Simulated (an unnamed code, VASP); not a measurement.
**Si26C27 (V_Si): VASP beside the unnamed code**

One calculation is typed for both programs; each brings its own data sets. How far apart do they land? The cell is taken from a series of runs on this material, whose earlier steps may have relaxed, scaled, displaced or heated it; both programs get it as it stands.

Main program and level: unnamed code; plane waves, with VASP 6.6.1 beside it; r2SCAN.

## Step 1: Starting point

The cell holds 53 atoms: 26 Si and 27 C. Its edges and angles: a = 9.519 Å, b = 9.519 Å, c = 9.519 Å, α = 60.0°, β = 60.0°, γ = 60.0°. It derives from SiC (SiC (F-43m)). Nearest the centre at fractional (0.333, 0.667, 0.667): C44 at 2.23 Å, C35 at 2.24 Å, C41 at 2.25 Å, C43 at 2.26 Å, Si12 at 3.18 Å, Si26 at 3.19 Å, Si16 at 3.19 Å, Si3 at 3.19 Å. The cell carries charge +1.

Coordinates:

```xyz
53
Lattice="0.0000 6.7309 6.7309 6.7309 0.0000 6.7309 6.7309 6.7309 0.0000" Properties=species:S:1:pos:R:3 pbc="T T T"
Si    6.7314    6.7319   13.4582
Si    8.9734    8.9737   13.4585
Si    4.4990   11.2092    6.7452
Si    2.2429    6.7320    8.9693
Si    4.4893    2.2473    2.2424
Si    6.7282   11.2174    8.9719
Si    4.4962    0.0236    4.4740
Si    6.7271    2.2471    4.4808
Si    8.9533   11.2110   11.2035
Si    0.0022    2.2394    2.2377
Si    2.2689    4.4750    2.2542
Si    4.4968    6.7120    2.2487
Si    2.2671    2.2550    4.4736
Si    4.4890    4.4854    4.4810
Si    6.7214    6.7106    4.4719
Si    4.4949    2.2533    6.7049
Si    6.7178    4.4758    6.7012
Si    0.0007    4.4910    4.4904
Si    8.9732    6.7316   11.2170
Si   11.2148    8.9739   11.2186
Si    2.2427    4.4899    6.7273
Si    4.4845    6.7317    6.7277
Si    6.7191    8.9892    6.7458
Si    4.4808    4.4918    8.9692
Si    6.7164    6.7570    8.9856
Si    8.9540    8.9863    8.9799
C     1.1211    1.1231    1.1182
C     3.3653    3.3656    1.1188
C     5.6091    5.6096    1.1188
C     3.3662    1.1244    3.3600
C     5.6090    3.3669    3.3614
C     7.8515    5.6096    3.3599
C     5.6093    1.1245    5.6042
C     7.8516    3.3654    5.6046
C    10.2677    5.4384    5.4314
C     1.1095    3.3644    3.3636
C     3.3656    5.6099    3.3632
C     5.6078    7.8602    3.3627
C     3.3661    3.3680    5.6046
C     5.6070    5.6101    5.6050
C     7.6776    8.0291    5.4287
C     5.6069    3.3658    7.8594
C     7.6665    5.4245    8.0352
C    10.2606    8.0192    8.0137
C     1.1208    5.6101    5.6057
C     3.3647    7.8539    5.6057
C     5.6063   10.0964    5.6016
C     3.3649    5.6102    7.8492
C     5.6075    7.8542    7.8495
C     7.8515   10.0983    7.8496
C     5.6052    5.6006   10.0945
C     7.8516    7.8548   10.0937
C    10.1008   10.0975   10.0935
```

## Step 2: unnamed code: single point, r2SCAN

The unnamed code runs on its PAW soft_1 files.

With cell and atoms fixed, the geometry can't cause a difference; cores, projectors, grids and the points listed under the comparison can.

Input file input.yaml:

```yaml
crystal:
  checkpoint: "../qp1_M1.relax.run"
  host: checkpoint
total_charge: 1
basis:
  ecutwfc: 500
  xc_grid: 2
hamiltonian:
  xc: r2scan
  pseudopotentials: { kind: paw, paw: { folder: soft_1 } }
kpoints:
  mp_grid: { grid: [2, 2, 2], shift: [0.5, 0.5, 0.5] }
magnetization:
  spin_polarized: true
  initial_magnetization: 1
  spin_locking: { lock_magnetization: hard }
scf:
  occupations: { method: fermi_dirac, width: 0.01 }
  max_iter: 60
output:
  forces: true
  eigenvalues: true
  charged_corrections:
    epsilon: 7.06
    static_epsilon: 10.43
    defect_position: [0.333333, 0.666667, 0.666667]
  eigenstates: { localisation: true }
  populations: true
  efg: {}
checkpoint:
  read: "../qp1_M1.relax.run"
  write: "../qp1_M1.point.run"
  compress: false
  write_wavefunctions: false
  write_every: 100000
```

Started as:

```bash
$ dft run input.yaml --threads 8 --pin off --max-ram 15073MiB --backend cpu --events-out ev --progress --plain --runs-dir out
```

Numbers of over 12 decimals in the logs are rounded to 6 here.

Log:

```text
Warning: This run holds its total moment fixed (magnetization.spin_locking.lock_magnetization: hard) and mixes its density by anderson or broyden (scf.mixing.algorithm, typed or taken by auto). Slabs with a fixed moment have converged under broyden above another state at the same moment, at the default mixing steps and at smaller ones, and under scf.lower_state_search: standard, light or off a state that such a mixer [...]
crystal.checkpoint: the structure is that of <dir>, a `relax` run, at its step 15: its result, under r2scan at a charge of 1 e; 53 atoms read, 0 with a starting moment; crystal.structure_sha256 for this input is
Engine: dft, x86_64-unknown-linux-gnu
Pseudopotentials: kind: paw
Pseudopotential: Si, paw, valence charge 4, recommended cutoff 500 eV (meta_gga), soft_1/Si.paw
Pseudopotential: C, paw, valence charge 4, recommended cutoff 500 eV (meta_gga), soft_1/C.paw
Functional definition: r2SCAN
  parameter k0 = 0.174
  parameter k1 = 0.065
  parameter a1 = 4.9479
  exchange = r2scan_x(k0 = k0, k1 = k1, a1 = a1)
  correlation = r2scan_c
Crystal: 53 atoms, lattice volume = 609.897 Å³
Basis set: ecut = 500 eV, 15473 PW (Γ), exchange–correlation on 144×144×144 points (8 copies of the dense FFT grid, shifted against one another)
Bands: 159, of which v1, the nominal top of the filled ones, is band 106 counted from 1 (105 counted from 0)
Symmetry: 1 space group operations
Space group: P1 (ITA 1), of the structure as read, at distance tolerance 8.5e-5 Å
Magnetic group: BNS 1.1 (UNI 1), of the structure as read, at distance tolerance 8.5e-5 Å
k-points: 4 of 8 (time reversal used)
Non-local potential: Si, projectors of the file, l = 0: 2, l = 1: 2, l = 2: 1
Non-local potential: C, projectors of the file, l = 0: 2, l = 1: 2, l = 2: 1
PAW form: soft (Blöchl's): semilocal exchange-correlation on the pseudo side does not see the compensation charge
PAW frozen core: Si, regenerated for the run's functional (the file was generated under x = pbe(κ = 0.804, μ = 0.219515), c = pbe(β = 0.066725))
PAW frozen core: C, regenerated for the run's functional (the file was generated under x = pbe(κ = 0.804, μ = 0.219515), c = pbe(β = 0.066725))
PAW one-centre angular grid: Si, 302 points (default); XC on 160 Gauss nodes
PAW one-centre angular grid: C, 302 points (default); XC on 219 of its mesh's 2255 points in the sphere
Initial density: read from a saved state, or passed on in memory by an earlier SCF of this step, an earlier step, the calling program or the single point that the run made first
Stability of the state it starts from, as read at its close in the collinear treatment: not read, because the mixer in use, unlike msr1, does not test its closes by its own steps (another_mixer); its run was given moments
Starting moments: Σ|m| = 1 μB on 53 of 53 sites; this step starts from the density that it was given
Initial wavefunctions: those read from a saved state, or passed on in memory by an earlier step or the calling program
Functional: x = r2scan, c = r2scan; τ floored in thin density (d = 2e-4 eV/Å³)
iter 1 solved again at ethr=3.28e-7 eV; its pass at ethr=3.10e-3 eV (dr2=6.92e-4 eV) is discarded
SCF iter   1: F=—  HF=-23425.077153 eV  |F-HF|=—  |Δ(HF+E_count)|=         —  Δρ=2.63e-4 (↑2.63e-4 ↓7.63e-7)  dr2=6.92e-4  dr2_τ=7.85e-6  dr2_m=9.66e-5  M=1.000 μB ∫|m|=2.653 μB  β_m=1.20  ethr=3.28e-7  ⟨swp⟩=1.0  Hψ=3536  notcnv=0
preconditioner: auto → Resta (q_TF=auto, 2.286 Å⁻¹)  ε∞=4.3  [insulator: Δε(μ)=0.041 eV  Ē_g=11.976 eV  σ=0.010 eV  W_gap=0.76  n_scr=112 (ndim 8)  ℏωp=21.8 eV  f_vac=0.000  D(μ)=7.16/eV (n_scr^D=26)  ε∞_Penn≈4.3]
spin=Collinear: Resta preconditioning applied to the charge; magnetization (m = ρ↑ − ρ↓) channel mixes plain (no charge-response kernel on spin).
SCF iter   2: F=—  HF=-23425.077277 eV  |F-HF|=—  |Δ(HF+E_count)|=   1.24e-4  Δρ=1.52e-4 (↑1.52e-4 ↓6.48e-5)  dr2=3.36e-4  dr2_τ=2.92e-6  dr2_m=1.96e-5  M=1.000 μB ∫|m|=2.656 μB  β_m=1.20  ethr=3.28e-7  ⟨swp⟩=2.0  Hψ=2072  notcnv=0  κ⁻¹=1.0e0(r=1)
SCF iter   3: F=—  HF=-23425.077268 eV  |F-HF|=—  |Δ(HF+E_count)|=   8.84e-6  Δρ=6.36e-5 (↑6.36e-5 ↓6.36e-5)  dr2=7.54e-5  dr2_τ=7.84e-7  dr2_m=2.13e-6  M=1.000 μB ∫|m|=2.660 μB  β_m=1.20  ethr=1.59e-7  ⟨swp⟩=2.0  Hψ=2117  notcnv=0  κ⁻¹=1.1e-1(r=2)
[...]
electrostatic potential = -1359.522759 V   contact ρ = 12850.977885 e/Å³   contact ρ_s (e/Å³): all electrons +0.254863, valence +0.239931
  atom  53  C  V_zz =    +0.490229   η = 0.4332   by run symmetry: allowed
            electrostatic potential = -416.285994 V   contact ρ = 866.050077 e/Å³   contact ρ_s (e/Å³): all electrons +0.004887, valence -0.001454
--- Charged-cell corrections in eV (Makov–Payne, q = +1.000 e, ε = 7.060 of the electrons, 10.430 with the ions) ---
  F (periodic)     = -23425.077077  (uncorrected; the corrections below are reported, never added to it)
  E_corr1          = +0.347327  (monopole, q²α_M/2εL)
  F Makov-Payne    = n/a  (the rows are of the electrons' constant alone; dft place-levels tells what screens the charge)
  no potential alignment in this run, which stands beside a crystal: run the host's input off dft write-host-input, and read the two finished runs by dft place-levels (neither reads a slab, a wire or a sheet, whose cell leaves a vacuum)
--- Band table (eV; the first three rows and the last of 8) ---
  k-point 0 ↑: bands = [... 102 lower, 7.1964, 7.6024, 7.6112, 8.2981, 8.3490, 9.2960, 10.8879, 10.8890, ... 49 higher]
  k-point 1 ↑: bands = [... 102 lower, 7.1959, 7.3291, 7.5188, 7.6462, 8.2492, 9.4378, 10.3440, 11.4071, ... 49 higher]
  k-point 2 ↑: bands = [... 102 lower, 7.1997, 7.3252, 7.5246, 7.6061, 8.2860, 9.4373, 10.3436, 11.4046, ... 49 higher]
  k-point 3 ↓: bands = [... 102 lower, 7.2674, 7.4537, 7.5689, 8.7807, 9.1837, 9.7175, 10.3648, 11.4319, ... 49 higher]
--- Löwdin populations: 53 sites ---
  site symbol       q [e]    m [muB]
     0     Si      2.9873     0.0005
     1      C      4.9055    -0.0027
     2     Si      2.9870     0.0007
     3      C      4.9078    -0.0015
     4     Si      2.9800    -0.0166
     5      C      4.9095    -0.0016
     6     Si      2.9869     0.0004
     7      C      4.9094     0.0017
     8     Si      2.9903     0.0018
     9      C      4.9117    -0.0003
    10     Si      2.9899     0.0000
    11      C      4.9093     0.0011
    12     Si      2.9803    -0.0167
    13      C      4.9096    -0.0016
    14     Si      2.9900     0.0003
    15      C      4.9079    -0.0018
    16     Si      2.9806    -0.0257
    17      C      4.6667     0.5942
    18     Si      2.9839     0.0020
    19      C      4.8706     0.0102
    20     Si      2.9811    -0.0122
    21      C      4.9089    -0.0014
    22     Si      2.9801     0.0259
    23      C      4.8763    -0.0094
[...]
45     Si      2.9799    -0.0163
    46      C      4.9095    -0.0016
    47     Si      2.9838     0.0019
    48      C      4.8719     0.0121
    49     Si      2.9808    -0.0122
    50      C      4.9089    -0.0014
    51     Si      2.9798     0.0258
    52      C      4.8770    -0.0090
  spilling = 0.009834 (of n_electrons = 211.000000)
```

The job ended after 17 s (8 threads of AMD EPYC 9R45 (Zen 5), shared host; peak memory 4.6 GiB).

In the SCF lines HF is the Harris–Foulkes energy and dr2 the Hartree energy of the density residual, in eV; the loop may stop once dr2 is under the threshold and the program's other checks hold. Hψ counts applications of the Hamiltonian.

## Step 3: VASP: single point, r2SCAN

The same cell, functional, mesh and smearing now go to VASP, with its own data sets.

Lines of VASP's logs that name or quote its potential files are left out.

Input file INCAR:

```
SYSTEM = Si26C27
PREC = Accurate
ENCUT = 580
EDIFF = 1E-06
NELM = 200
ISMEAR = -1
SIGMA = 0.01
LREAL = Auto
ALGO = Normal
METAGGA = R2SCAN
LASPH = .TRUE.
NELECT = 211
NBANDS = 144
ISPIN = 2
MAGMOM = 0 0 -0 -0 0 -0 -0 -0 -0 0 -0 0 -0 -0 -0 0 -0 0 0 -0 0 0 -0 0 -0 0 -0 -0 -0 0 -0 0 -0 -0 0.31 0.01 -0 -0.01 -0 -0 0.3 -0.01 0.25 -0.31 -0 -0 0.02 -0 -0 -0 0.01 -0 -0
LORBIT = 11
LWAVE = .FALSE.
LCHARG = .FALSE.
ISIF = 2
ISYM = 0
NUPDOWN = 1
GGA_COMPAT = .FALSE.
LMIXTAU = .TRUE.
KPAR = 4
```

Input file POSCAR:

```
Si26C27
1.0
    0.0000000000      6.7309353901      6.7309353901
    6.7309353901      0.0000000000      6.7309353901
    6.7309353901      6.7309353901      0.0000000000
Si C
26 27
Direct
    0.9997666198      0.9996934233      0.0003693101
    0.9997666183      0.9997328685      0.3334319009
    0.9995208864      0.0026053900      0.6658054670
    0.9997419154      0.3328131739      0.0004151658
    0.0000309729      0.3331232488      0.3338415749
    0.9999381139      0.3329977499      0.6666030505
    0.0001038543      0.6645856587      0.0034095588
    0.0000557075      0.6656508461      0.3337858074
    0.9999514071      0.6645254014      0.6656416812
    0.3324118053      0.0000419262      0.0002864001
    0.3313258111      0.0035776901      0.3335145594
    0.3315957199      0.0024950387      0.6655874073
    0.3314216859      0.3332065618      0.0036057601
    0.3326025864      0.3331358242      0.3337801087
    0.3313891784      0.3329981368      0.6655845507
    0.3315582453      0.6645809281      0.0032130421
    0.3312514910      0.6643345997      0.3337130005
    0.6671195681      0.0000061582      0.0000981212
    0.6667266574      0.9997526207      0.3333698866
    0.6668941432      0.9998233284      0.6663312126
    0.6666617610      0.3328008955      0.0003880148
    0.6666856524      0.3328270089      0.3334222382
    0.6697274438      0.3324738802      0.6657744693
    0.6670812990      0.6654554094      0.0002526150
    0.6705066270      0.6644620827      0.3333727109
    0.6694564064      0.6646603557      0.6656139851
    0.0832172226      0.0829179298      0.0836372901
    0.0831284842      0.0830892877      0.4168854460
    0.0831439020      0.0830728322      0.7502586758
    0.0830633406      0.4161241833      0.0839863384
    0.0831447265      0.4162540860      0.4170668637
    0.0830474118      0.4161223248      0.7503647479
    0.0831544333      0.7494525599      0.0839088690
    0.0830750024      0.7495856511      0.4169104119
    0.0447302055      0.7622062117      0.7632430049
    0.4173658206      0.0823573627      0.0824723384
    0.4165413376      0.0831159037      0.4169108009
    0.4171130008      0.0824694202      0.7506656506
    0.4164641559      0.4161920324      0.0839068752
    0.4165886586      0.4161314287      0.4168851530
    0.4293746898      0.3771600769      0.7634899454
    0.4173507245      0.7503021759      0.0827029520
    0.4303394987      0.7634339985      0.3755679497
    0.4287909184      0.7617905525      0.7625985175
    0.7498939525      0.0829254655      0.0835854904
    0.7498806329      0.0829389514      0.4169535867
    0.7496493531      0.0825669006      0.7503437281
    0.7498591806      0.4162854899      0.0836334208
    0.7499782679      0.4161992148      0.4168989487
    0.7500017040      0.4161965830      0.7502850855
    0.7495212829      0.7502000180      0.0825503601
    0.7500416646      0.7495540650      0.4169336625
    0.7495400188      0.7500239588      0.7506302709
```

Input file KPOINTS:

```
Points of the shifted mesh
8
Reciprocal
 0.2500000000  0.2500000000  0.2500000000 1
 0.2500000000  0.2500000000  0.7500000000 1
 0.2500000000  0.7500000000  0.2500000000 1
 0.2500000000  0.7500000000  0.7500000000 1
 0.7500000000  0.2500000000  0.2500000000 1
 0.7500000000  0.2500000000  0.7500000000 1
 0.7500000000  0.7500000000  0.2500000000 1
 0.7500000000  0.7500000000  0.7500000000 1
```

Potentials, in the order of the species: Si and C (PBE family, release 64).

Started as:

```bash
$ mpirun -np 8 vasp_std
```

Log:

```text
[banner, memory and clock lines left out]
running    8 mpi-ranks, on    1 nodes
[...]
|                                                                             |
|           W    W    AA    RRRRR   N    N  II  N    N   GGGG   !!!           |
|           W    W   A  A   R    R  NN   N  II  NN   N  G    G  !!!           |
|           W    W  A    A  R    R  N N  N  II  N N  N  G       !!!           |
|           W WW W  AAAAAA  RRRRR   N  N N  II  N  N N  G  GGG   !            |
|           WW  WW  A    A  R   R   N   NN  II  N   NN  G    G                |
|           W    W  A    A  R    R  N    N  II  N    N   GGGG   !!!           |
|                                                                             |
|     For optimal performance we recommend to set                             |
|       NCORE = 2 up to number-of-cores-per-socket                            |
|     NCORE specifies how many cores store one orbital (NPAR=cpu/NCORE).      |
|     This setting can greatly improve the performance of VASP for DFT.       |
[...]
DAV:   5    -0.582338171510E+03   -0.75211E-01   -0.75100E-01  5680   0.201E+00BRMIX: very serious problems
 the old and the new charge density differ
 old charge density:   212.00000 new  211.00000
BRMIX: very serious problems
 the old and the new charge density differ
 old charge density:   212.00000 new  211.00000
BRMIX: very serious problems
 the old and the new charge density differ
 old charge density:   212.00000 new  211.00000
BRMIX: very serious problems
 the old and the new charge density differ
 old charge density:   212.00000 new  211.00000
    0.423E+01
DAV:   6    -0.530309257618E+03    0.52029E+02   -0.12694E+02  5304   0.215E+01    0.237E+01
DAV:   7    -0.504368809953E+03    0.25940E+02   -0.93108E+00  5208   0.787E+00    0.103E+01
DAV:   8    -0.508402445716E+03   -0.40336E+01   -0.11634E+01  5288   0.864E+00    0.527E+00
DAV:   9    -0.509070328581E+03   -0.66788E+00   -0.28228E+00  5152   0.528E+00    0.163E+00
[...]
DAV:  19    -0.510098966897E+03   -0.23870E-05   -0.34442E-06  4304   0.512E-03    0.213E-02
DAV:  20    -0.510098965678E+03    0.12191E-05   -0.76149E-06  5272   0.643E-03    0.476E-03
DAV:  21    -0.510098966015E+03   -0.33625E-06   -0.21546E-06  3464   0.453E-03
   1 F= -.51009897E+03 E0= -.51009741E+03  d E =-.311932E-02  mag=     1.0000
```

From OUTCAR (step 3):

```text
  FREE ENERGIE OF THE ION-ELECTRON SYSTEM (eV)
  ---------------------------------------------------
  free  energy   TOTEN  =      -510.0989660146 eV

  energy  without entropy=     -510.0958466907  energy(sigma->0) =     -510.09740635

 magnetization (x)
# of ion       s       p       d       tot
------------------------------------------
    1        0.000   0.000   0.000   0.000
    2       -0.000   0.000   0.000   0.000
    3       -0.002  -0.007   0.000  -0.008
    4       -0.000   0.000   0.000  -0.000
    5        0.000   0.001   0.000   0.001
    6       -0.000   0.000   0.000  -0.000
    7       -0.002  -0.008   0.000  -0.010
    8       -0.000   0.000   0.000   0.000
    9       -0.003  -0.010   0.000  -0.013
   10        0.000   0.001   0.000   0.001
   11       -0.001  -0.007   0.000  -0.008
   12        0.004   0.012   0.000   0.015
   13       -0.002  -0.008   0.000  -0.010
[...]
--------------------------------------------------
tot          0.054   0.411   0.000   0.465

[... 1 further part left out ...]
```

SCAN-type functionals tend to overstate the moments of itinerant magnets.

## Step 4: Comparison

Known differences besides the potentials themselves: VASP starts from the moments at which the unnamed code ended; VASP keeps PBE cores, the unnamed code makes them for the functional; the cutoff is 500 eV in the unnamed code and 580 eV in VASP (PREC = Accurate, projectors in real space); site moments are counted in spheres of each program's own size. Total energies have different zeros and are not compared.

The two programs side by side:

```
                             quantity  unnamed  VASP  difference
total moment, fixed by the input (μB)    1.00   1.00        0.00
                   moment on C44 (μB)   -0.31  -0.29       -0.02
                   moment on C35 (μB)    0.30   0.28       +0.02
                   moment on C41 (μB)    0.30   0.28       +0.02
                   moment on C43 (μB)    0.25   0.24       +0.01
```

The largest component of a force difference here is 21 meV/Å. The cell carries a charge of +1 e against a uniform background, so its pressure also hangs on how the neutralising background is counted, and in a defect's cell a gap may be the spacing between its levels.

## Step 5: Results

```
difference in moment on C41 (single point, r2SCAN) : 0.025 μB
```

In words: The difference in moment on C41 is 0.025 μB (single point, r2SCAN). Such differences can come from data sets, numerical settings and the points named under the comparisons, not from the functional's error against experiment.

[Lines on the potential files, build, host, timing and source positions are cut from VASP's logs without a mark.]

[Logs are printed without paths, hosts, clocks, repeated set-up lines and the standing remarks that a program may print on its own settings, such as how far it seeks lower states.]

[Hosts, paths, dates, database ids (printed as entryN), source tags and the programs' standing remarks are cut or masked in the printed files.]

[VASP runs that did not converge can be left out without a line of their own.]
